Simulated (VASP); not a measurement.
# RbZnCl3 (Pm-3m) in VASP: a series of runs, part 2 of 2

VASP 6.6.1. The steps go on from the part before.

### Step 3. Relaxation of cell and atoms, PBEsol

File INCAR:

```
PREC = Accurate ; ENCUT = 600
EDIFF = 1E-7 ; ISMEAR = 0
SIGMA = 0.01 ; LREAL = False
LASPH = True ; NELM = 60
ALGO = Normal ; ISIF = 3
LWAVE = False ; LCHARG = False
GGA = PS ; IBRION = 2
NSW = 80 ; EDIFFG = -0.001
```

File KPOINTS:

```
regular mesh
0
Gamma
  6 6 6
```

File POSCAR:

```
RbZnCl3
1.0
    4.8983615262      0.0000000000      0.0000000000
    0.0000000000      4.8983615262      0.0000000000
    0.0000000000      0.0000000000      4.8983615262
Rb Zn Cl
1 1 3
Direct
    0.0000000000      0.0000000000      0.0000000000
    0.5000000000      0.5000000000      0.5000000000
    0.5000000000      0.5000000000      0.0000000000
    0.5000000000      0.0000000000      0.5000000000
    0.0000000000      0.5000000000      0.5000000000
```

Potentials or basis: VASP PAW PBE potentials, release 64 (Rb_sv, Zn, Cl).

On the command line:

```console
cat potpaw_PBE.64/Rb_sv/POTCAR potpaw_PBE.64/Zn/POTCAR potpaw_PBE.64/Cl/POTCAR > POTCAR
mpirun -np 1 vasp_std > vasp.out
```

OUTCAR:

```text
PREC = Accurate
   ENCUT = 600
   EDIFF = 1E-7
   ISMEAR = 0
   LREAL = False
   LASPH = True
   NELM = 60
   ISIF = 3
   GGA = PS
   IBRION = 2
   NSW = 80
   EDIFFG = -0.001

 ion  position               nearest neighbor table
   1  0.000  0.000  0.000-   3 3.46   4 3.46   5 3.46   4 3.46   5 3.46   3 3.46   5 3.46   5 3.46
                             3 3.46   4 3.46   4 3.46   3 3.46   2 4.24   2 4.24   2 4.24   2 4.24
   2  0.500  0.500  0.500-   3 2.45   4 2.45   5 2.45   3 2.45   4 2.45   5 2.45   1 4.24   1 4.24
                             1 4.24   1 4.24   1 4.24   1 4.24   1 4.24   1 4.24
   3  0.500  0.500  0.000-   2 2.45   2 2.45   1 3.46   1 3.46   1 3.46   1 3.46
   4  0.500  0.000  0.500-   2 2.45   2 2.45   1 3.46   1 3.46   1 3.46   1 3.46
   5  0.000  0.500  0.500-   2 2.45   2 2.45   1 3.46   1 3.46   1 3.46   1 3.46

  LATTYP: Found a simple cubic cell.
 ALAT       =     4.8983615262

  Lattice vectors:

 A1 = (   4.8983615262,   0.0000000000,   0.0000000000)
 A2 = (   0.0000000000,   4.8983615262,   0.0000000000)
 A3 = (   0.0000000000,   0.0000000000,   4.8983615262)

Analysis of symmetry for initial positions (statically):
=====================================================================
 Subroutine PRICEL returns:
 Original cell was already a primitive cell.

 Routine SETGRP: Setting up the symmetry group for a
 simple cubic supercell.

 Subroutine GETGRP returns: Found 48 space group operations
 (whereof 48 operations were pure point group operations)
 out of a pool of 48 trial point group operations.

The static configuration has the point symmetry O_h .

Analysis of symmetry for dynamics (positions and initial velocities):
=====================================================================
 Subroutine PRICEL returns:
 Original cell was already a primitive cell.

 Routine SETGRP: Setting up the symmetry group for a
 simple cubic supercell.

 Subroutine GETGRP returns: Found 48 space group operations
 (whereof 48 operations were pure point group operations)
 out of a pool of 48 trial point group operations.

The dynamic configuration has the point symmetry O_h .

 Subroutine INISYM returns: Found 48 space group operations
 (whereof 48 operations are pure point group operations),
 and found     1 'primitive' translations

----------------------------------------------------------------------------------------

                                     Primitive cell

  volume of cell :     117.5310

  direct lattice vectors                    reciprocal lattice vectors
     4.898361526  0.000000000  0.000000000     0.204149897  0.000000000  0.000000000
     0.000000000  4.898361526  0.000000000     0.000000000  0.204149897  0.000000000
     0.000000000  0.000000000  4.898361526     0.000000000  0.000000000  0.204149897

  length of vectors
     4.898361526  4.898361526  4.898361526     0.204149897  0.204149897  0.204149897

  position of ions in fractional coordinates (direct lattice)
     0.000000000  0.000000000  0.000000000
     0.500000000  0.500000000  0.500000000
     0.500000000  0.500000000  0.000000000
     0.500000000  0.000000000  0.500000000
     0.000000000  0.500000000  0.500000000

  ion indices of the primitive-cell ions
   primitive index   ion index
                 1           1
                 2           2
                 3           3
                 4           4
                 5           5

----------------------------------------------------------------------------------------

 KPOINTS: regular mesh

Automatic generation of k-mesh.
 Grid dimensions read from file:
 generate k-points for:    6    6    6

 Generating k-lattice:

  Cartesian coordinates                     Fractional coordinates (reciprocal lattice)
     0.034024983  0.000000000  0.000000000     0.166666667  0.000000000  0.000000000
     0.000000000  0.034024983  0.000000000     0.000000000  0.166666667  0.000000000
     0.000000000  0.000000000  0.034024983     0.000000000  0.000000000  0.166666667

  Length of vectors
     0.034024983  0.034024983  0.034024983

  Shift w.r.t. Gamma in fractional coordinates (k-lattice)
     0.000000000  0.000000000  0.000000000

 Subroutine IBZKPT returns following result:
 ===========================================

 Found     20 irreducible k-points:

 Following reciprocal coordinates:
            Coordinates               Weight
  0.000000  0.000000  0.000000      1.000000
  0.166667  0.000000  0.000000      6.000000
  0.333333  0.000000  0.000000      6.000000
  0.500000  0.000000  0.000000      3.000000
  0.166667  0.166667  0.000000     12.000000
  0.333333  0.166667  0.000000     24.000000
[... 12 lines left out ...]
  0.500000  0.500000  0.333333      6.000000
  0.500000  0.500000  0.500000      1.000000
   k-points           NKPTS =     20   k-points in BZ     NKDIM =     20   number of bands    NBANDS=     25
   number of dos      NEDOS =    301   number of ions     NIONS =      5
   total plane-waves  NPLWV =  64000
   dimension x,y,z NGX =    40 NGY =   40 NGZ =   40
   dimension x,y,z NGXF=    80 NGYF=   80 NGZF=   80
   ions per type =               1   1   3
   NGX,Y,Z   is equivalent  to a cutoff of  13.58, 13.58, 13.58 a.u.
   NGXF,Y,Z  is equivalent  to a cutoff of  27.15, 27.15, 27.15 a.u.
 SYSTEM =  unknown system
   PREC   = accura    normal or accurate (medium, high low for compatibility)
   ISTART =      0    job   : 0-new  1-cont  2-samecut
   ICHARG =      2    charge: 1-file 2-atom 10-const
   ISPIN  =      1    spin polarized calculation?
   LNONCOLLINEAR =      F non collinear calculations
   LSORBIT =      F    spin-orbit coupling
   LASPH  =      T    aspherical Exc in radial PAW
   ENCUT  =  600.0 eV  44.10 Ry    6.64 a.u.   9.78  9.78  9.78*2*pi/ulx,y,z
   NELM   =     60;   NELMIN=  2; NELMDL= -5     # of ELM steps
   EDIFF  = 0.1E-06   stopping-criterion for ELM
   LREAL  =      F    real-space projection
   EDIFFG = -.1E-02   stopping-criterion for IOM
   NSW    =     80    number of steps for IOM
   IBRION =      2    ionic relax: 0-MD 1-quasi-New 2-CG
   NFREE  =      1    steps in history (QN), initial steepest desc. (CG)
   ISIF   =      3    stress and relaxation
   ISYM   =      2    0-nonsym 1-usesym 2-fastsym
   POTIM  = 0.5000    time-step for ionic-motion
   TEBEG  =    0.0;   TEEND  =   0.0 temperature during run
   PSTRESS=    0.0 pullay stress
   NELECT =      42.0000    total number of electrons
   NUPDOWN=      -1.0000    fix difference up-down
   EMIN   =  10.00;   EMAX   =-10.00  energy-range for DOS
   EFERMI =   0.00;   METHOD = LEGACY
   ISMEAR =     0;   SIGMA  =   0.01  broadening in eV -4-tet -1-fermi 0-gaus
   EFERMI_NEDOS =   21; number of points for ismear=-14 and -15
   IALGO  =     38    algorithm
   IMIX   =      4    mixing-type and parameters
     AMIX     =   0.40;   BMIX     =  1.00
     AMIX_MAG =   1.60;   BMIX_MAG =  1.00
  volume/ion in A,a.u.               =      23.51       158.63
  Fermi-wavevector in a.u.,A,eV,Ry     =   1.161735  2.195361 18.362808  1.349628
  Thomas-Fermi vector in A             =   2.298304
   LORBIT       =      0    0 simple, 1 ext, 2 COOP (PROOUT), +10 PAW based schemes
   GGA     = PS    functional components
   LHFCALC =     F    Hartree Fock is set to
   AEXX    =    0.0000 exact exchange contribution
   IVDW    =     0    specifies the selected vdW correction
   LEPSILON=     F    determine dielectric tensor
   LRPA    =     F    only Hartree local field effects (RPA)
 conjugate gradient relaxation of ions
 non-spin polarized calculation
 Gauss-broadening in eV      SIGMA  =   0.01
  energy-cutoff  :      600.00
  volume of cell :      117.53
 maximum number of plane-waves:      3948
 NGX is ok and might be reduce to    40
   NGX = 19   NGY = 19   NGZ = 19

--------------------------------------- Ionic step        1  -------------------------------------------

 number of electron      41.9999989 magnetization

 Free energy of the ion-electron system (eV)
  ---------------------------------------------------
  ext. energy  EPLUGINS =         0.00000000
  ---------------------------------------------------
  free energy    TOTEN  =       -15.76764067 eV

  energy without entropy =      -15.76764067  energy(sigma->0) =      -15.76764067

------------------------ aborting loop because EDIFF is reached ----------------------------------------

  FORCE on cell =-STRESS in cart. coord.  units (eV):
  Direction    XX          YY          ZZ          XY          YZ          ZX
  --------------------------------------------------------------------------------------
  -------------------------------------------------------------------------------------
  Total        0.0624219      0.0624219      0.0624219      0.0000000     -0.0000000      0.0000000
  in kB        0.8509325      0.8509325      0.8509325      0.0000000     -0.0000000      0.0000000
  external PRESSURE =       0.8509325 kB  Pullay stress =       0.0000000 kB
[... 63 lines left out ...]
  energy  without entropy=      -15.7677134324  energy(sigma->0) =      -15.76771343

--------------------------------------- Ionic step        3  -------------------------------------------

 number of electron      41.9999988 magnetization

 Free energy of the ion-electron system (eV)
  ---------------------------------------------------
  ext. energy  EPLUGINS =         0.00000000
  ---------------------------------------------------
  free energy    TOTEN  =       -15.76771597 eV

  energy without entropy =      -15.76771597  energy(sigma->0) =      -15.76771597

 E-fermi :   0.3307     XC(G=0):  -9.1945

 val. band max:        0.2154300449   @ k =   0.5000   0.5000   0.5000
 cond. band min:       1.6995620938   @ k =   0.0000   0.0000   0.0000
 fundamental gap:      1.4841320488
 Fermi energy:         0.3306868861

 k-point     1 :       0.0000    0.0000    0.0000
  band No.  band energies     occupation
      1     -23.8382      2.00000
      2     -13.7780      2.00000
      3     -12.7493      2.00000
      4     -12.7493      2.00000
      5      -8.0009      2.00000
      6      -8.0009      2.00000
[... 581 lines left out ...]
  FREE ENERGIE OF THE ION-ELECTRON SYSTEM (eV)
  ---------------------------------------------------
  free  energy   TOTEN  =       -15.7677159652 eV

  energy  without entropy=      -15.7677159652  energy(sigma->0) =      -15.76771597

 reached required accuracy - stopping structural energy minimisation
```

OSZICAR:

```text
N       E                     dE             d eps       ncg     rms          rms(c)
DAV:   1     0.371155382356E+03    0.37116E+03   -0.21299E+04  1000   0.188E+03
DAV:   2     0.205311928543E+02   -0.35062E+03   -0.34250E+03  1214   0.386E+02
DAV:   3    -0.156441467695E+02   -0.36175E+02   -0.36087E+02  1178   0.130E+02
DAV:   4    -0.166134947876E+02   -0.96935E+00   -0.96822E+00  1566   0.217E+01
[... 24 lines left out ...]
DAV:   3    -0.157677176189E+02    0.51464E-05   -0.15621E-05  1197   0.242E-02    0.712E-03
DAV:   4    -0.157677166824E+02    0.93656E-06   -0.79846E-07  1342   0.692E-03    0.352E-03
DAV:   5    -0.157677161077E+02    0.57471E-06   -0.98564E-08   832   0.464E-03    0.931E-04
DAV:   6    -0.157677159662E+02    0.14150E-06   -0.80323E-08   577   0.210E-03    0.334E-04
DAV:   7    -0.157677159652E+02    0.94633E-09   -0.16693E-08   569   0.109E-03
   3 F= -.15767716E+02 E0= -.15767716E+02  d E =-.752944E-04
```

Run time: 1.7 min. Hardware: 1 thread of Intel Xeon Platinum 8559C (Emerald Rapids), shared host; peak memory 0.29 GiB.

What came out:

```
Free energy                            : -15.7677 eV
Relaxed volume                         : 23.56 Å³/atom
Relaxed cell                           : a = 4.902 Å, b = 4.902 Å, c = 4.902 Å, α = 90.00°, β = 90.00°, γ = 90.00°
Space group after relaxing (to 0.05 Å) : Pm-3m (No. 221)
Energy gained by relaxing              : 0.0 meV/atom
Ionic steps                            : 3
Pressure after relaxing                : 0.0 GPa
Band gap on the k mesh                 : 1.48 eV, indirect (least direct gap 1.93 eV)
```

Final structure:
```cif
data_structure
_symmetry_space_group_name_H-M 'P 1'
_symmetry_Int_Tables_number 1
_cell_length_a 4.9019
_cell_length_b 4.9019
_cell_length_c 4.9019
_cell_angle_alpha 90.000
_cell_angle_beta 90.000
_cell_angle_gamma 90.000
_cell_volume 117.78
loop_
_atom_site_label
_atom_site_type_symbol
_atom_site_fract_x
_atom_site_fract_y
_atom_site_fract_z
_atom_site_occupancy
Rb1 Rb 0.00000 0.00000 0.00000 1
Zn1 Zn 0.50000 0.50000 0.50000 1
Cl1 Cl 0.50000 0.50000 0.00000 1
Cl2 Cl 0.50000 0.00000 0.50000 1
Cl3 Cl 0.00000 0.50000 0.50000 1
```

Caveat: the PAW data sets were made with another functional, which shifts forces and pressure a little.
